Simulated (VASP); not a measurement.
BeO (wurtzite): the PBEsol gap over mesh and path against the volume, with shape and ions relaxed at each volume; PBEsol's own equilibrium is at 6.880 Å³/atom. VASP (PAW), 520 eV cut-off, 11×11×6 Γ-centred mesh, Gaussian smearing of 0.050 eV, potentials Be O.  Fit the value as a straight line in ln V.

| V (Å³/atom) | PBEsol gap over mesh and path (eV) |
|---|---|
| 6.055 | 8.892 |
| 6.261 | 8.507 |
| 6.468 | 8.143 |
| 6.674 | 7.802 |
| 6.88 | 7.479 |
| 7.087 | 7.178 |

### Question
Fit the rows as the text says and predict the value at 7.293.

### Answer
The slope against ln V is -10.90 eV, the volume deformation potential of this gap. The line misses the rows by up to 0.018 and gives 6.848 at 7.293. The run gave 6.892, +0.044 from the line.

Left out are failed runs and those whose mesh is unfit for this quantity.

The compound is BeO in the wurtzite structure.
